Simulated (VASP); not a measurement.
Level of theory: LDA (Ceperley-Alder, Perdew-Zunger) with spin-orbit coupling, VASP's LDA PAW potentials (set 64) (plane waves; VASP).

Input for VASP

POSCAR:
```
Ni(BW)2
1.0
 -1.5713460000   2.2384430000   3.4783760000
  1.5713460000  -2.2384430000   3.4783760000
  1.5713460000   2.2384430000  -3.4783760000
Ni B W
1 2 2
Direct
  0.0000000000   0.0000000000   0.0000000000
  0.7038100000   0.5000000000   0.2038100000
  0.2961900000   0.5000000000   0.7961900000
  0.7005900000   0.2005900000   0.5000000000
  0.2994100000   0.7994100000   0.5000000000
```

### INCAR
```
ALGO = Normal
EDIFF = 1E-6
ENCUT = 400
GGA_COMPAT = .False.
ISIF = 2
ISMEAR = -1
LASPH = .True.
LCHARG = .False.
LMAXMIX = 6
LNONCOLLINEAR = .True.
LORBIT = 11
LREAL = .False.
LSORBIT = .True.
LWAVE = .False.
MAGMOM = 15*0.0
NELM = 100
PREC = Accurate
SIGMA = 0.1
SYSTEM = Ni(BW)2
```

KPOINTS:
```
Automatic mesh
0
gamma
8 8 8
0 0 0
```

POTCAR, in this order: Ni B W_sv (LDA.64 set). Program: vasp_ncl.

Output of the run:

OUTCAR:
```
 ion  position               nearest neighbor table
   1  0.000  0.000  0.000-   3 2.06   2 2.06   3 2.06   2 2.06   5 2.61   5 2.61   4 2.61   4 2.61
                             5 2.64   4 2.64   4 2.64   5 2.64
   2  0.704  0.500  0.204-   3 1.82   1 2.06   1 2.06   5 2.29   4 2.29   4 2.29   5 2.29   5 2.47
                             4 2.47
   3  0.296  0.500  0.796-   2 1.82   1 2.06   1 2.06   5 2.29   4 2.29   5 2.29   4 2.29   5 2.47
                             4 2.47
   4  0.701  0.201  0.500-   2 2.29   3 2.29   2 2.29   3 2.29   2 2.47   3 2.47   1 2.61   1 2.61
                             1 2.64   1 2.64   5 2.79   5 2.82   5 2.82   5 2.82   5 2.82
   5  0.299  0.799  0.500-   2 2.29   3 2.29   2 2.29   3 2.29   3 2.47   2 2.47   1 2.61   1 2.61
                             1 2.64   1 2.64   4 2.79   4 2.82   4 2.82   4 2.82   4 2.82
  LATTYP: Found a body centered orthorhombic cell.
 ALAT       =     3.1426920000
 B/A-ratio  =     1.4245385803
 C/A-ratio  =     2.2136283161
 Subroutine PRICEL returns:
 Original cell was already a primitive cell.
 Subroutine GETGRP returns: Found  8 space group operations
The static configuration has the point symmetry D_2h.
The dynamic configuration has the point symmetry D_2h.
The overall configuration has the point symmetry D_2h.
 Subroutine INISYM returns: Found  8 space group operations
 Subroutine IBZKPT returns following result:
 Found     95 irreducible k-points:

...
```

### OSZICAR
```
       N       E                     dE             d eps       ncg     rms          rms(c)
DAV:   1     0.481092922470E+03    0.48109E+03   -0.19722E+04 10128   0.172E+03
DAV:   2    -0.119643855112E+02   -0.49306E+03   -0.48176E+03  9920   0.553E+02
DAV:   3    -0.573325290122E+02   -0.45368E+02   -0.43553E+02 11180   0.166E+02
DAV:   4    -0.603403060880E+02   -0.30078E+01   -0.29180E+01 13144   0.370E+01
DAV:   5    -0.604463682281E+02   -0.10606E+00   -0.10535E+00 14144   0.668E+00    0.461E+01
DAV:   6    -0.612735771838E+02   -0.82721E+00   -0.93707E+01 12836   0.147E+02    0.323E+01
DAV:   7    -0.539318984941E+02    0.73417E+01   -0.46867E+01 12700   0.128E+02    0.133E+01
DAV:   8    -0.538521438890E+02    0.79755E-01   -0.68925E+00 13352   0.285E+01    0.313E+00
DAV:   9    -0.538761684910E+02   -0.24025E-01   -0.72492E-01 14012   0.108E+01    0.275E+00
DAV:  10    -0.538463425209E+02    0.29826E-01   -0.25704E-01 13352   0.892E+00    0.109E+00
DAV:  11    -0.538418579290E+02    0.44846E-02   -0.14102E-02 13768   0.183E+00    0.597E-01
DAV:  12    -0.538404662878E+02    0.13916E-02   -0.79478E-03 13676   0.155E+00    0.168E-01
DAV:  13    -0.538404687337E+02   -0.24459E-05   -0.81064E-04 14032   0.355E-01    0.402E-02
DAV:  14    -0.538404675858E+02    0.11479E-05   -0.52809E-05 13812   0.736E-02    0.259E-02
DAV:  15    -0.538404633605E+02    0.42253E-05   -0.16434E-05 12348   0.701E-02    0.903E-03
DAV:  16    -0.538404631969E+02    0.16360E-06   -0.10697E-06  7416   0.101E-02
   1 F= -.53840463E+02 E0= -.53819182E+02  d E =-.425619E-01  mag=    -0.0000     0.0000    -0.0000
```

### OUTCAR
```
------------------------ aborting loop because EDIFF is reached ----------------------------------------
  FORCE on cell =-STRESS in cart. coord.  units (eV):
  Direction    XX          YY          ZZ          XY          YZ          ZX
  --------------------------------------------------------------------------------------
  Total        2.6732129      2.7283698      3.0103972     -0.0000000      0.0000000      0.0000000
  in kB       87.5164623     89.3222063     98.5553045     -0.0000000      0.0000000      0.0000000
  external PRESSURE =      91.7979910 kB  Pullay stress =       0.0000000 kB
  volume of cell :       48.94
      direct lattice vectors                 reciprocal lattice vectors
    -1.571346000  2.238443000  3.478376000     0.000000000  0.223369547  0.143745242
     1.571346000 -2.238443000  3.478376000     0.318198538  0.000000000  0.143745242
     1.571346000  2.238443000 -3.478376000     0.318198538  0.223369547  0.000000000
 POSITION                                       TOTAL-FORCE (eV/Angst)
 -----------------------------------------------------------------------------------
      0.00000      0.00000      0.00000         0.000000     -0.000000      0.000000
      0.00000      0.91243      3.47838         0.000000      0.073299      0.000000
      1.57135      1.32601      0.00000        -0.000000     -0.073299      0.000000
      0.00000      2.23844      1.39545         0.000000     -0.000000      0.170600
      1.57135      0.00000      2.08292        -0.000000     -0.000000     -0.170600
 -----------------------------------------------------------------------------------
    total drift:                               -0.000000      0.000000     -0.000000
  FREE ENERGIE OF THE ION-ELECTRON SYSTEM (eV)
  ---------------------------------------------------
  free  energy   TOTEN  =       -53.8404631969 eV

  energy  without entropy=      -53.7979012995  energy(sigma->0) =      -53.81918225

 total charge

# of ion       s       p       d       tot
------------------------------------------
    1        0.575   0.861   8.519   9.955
    2        0.680   1.262   0.000   1.942
    3        0.680   1.262   0.000   1.942
    4        2.351   6.398   3.510  12.260
    5        2.351   6.398   3.510  12.260
--------------------------------------------------
tot          6.638  16.182  15.540  38.361

 magnetization (x)

# of ion       s       p       d       tot
------------------------------------------
    1        0.000   0.000  -0.000  -0.000
    2       -0.000   0.000   0.000  -0.000
    3       -0.000   0.000   0.000  -0.000
    4        0.000   0.000   0.000   0.000
    5        0.000   0.000   0.000   0.000
--------------------------------------------------
tot         -0.000   0.000  -0.000   0.000

 magnetization (y)

# of ion       s       p       d       tot
------------------------------------------
    1        0.000   0.000   0.000   0.000
    2        0.000   0.000   0.000   0.000
    3        0.000   0.000   0.000   0.000
    4        0.000   0.000   0.000   0.000
    5        0.000   0.000   0.000   0.000
--------------------------------------------------
tot          0.000   0.000   0.000   0.000

 magnetization (z)

# of ion       s       p       d       tot
------------------------------------------
    1        0.000   0.000   0.000   0.000
    2       -0.000   0.000   0.000   0.000
    3       -0.000   0.000   0.000   0.000
    4        0.000  -0.000   0.000   0.000
    5        0.000  -0.000   0.000   0.000
--------------------------------------------------
tot         -0.000   0.000   0.000   0.000

 Ion:    1  E_soc:     -0.0026321

 Ion:    2  E_soc:     -0.0000993

 Ion:    3  E_soc:     -0.0000993

 Ion:    4  E_soc:     -1.5866263

 Ion:    5  E_soc:     -1.5866263
```
(Selected blocks of OUTCAR.)

At this cut-off the stress carries a Pulay error, which pulls relaxed volumes low.

The structure comes from a computed database's NiW2B2 entry; how it stands against other phases isn't given here. The cell was not relaxed at this level. The k-mesh is coarse (spacing up to 0.31 per Å, 2π included), so the numbers may not be converged in it. The run is one of a series of settings (GGA_COMPAT = .FALSE., LNONCOLLINEAR = .TRUE., LSORBIT = .TRUE., MAGMOM = 0.0 0.0 0.0 0.0 0.0 0.0 0.0 0.0 0.0 0.0 0.0 0.0 0.0 0.0 0.0, program vasp_ncl against the base run), some of them coarse on purpose.
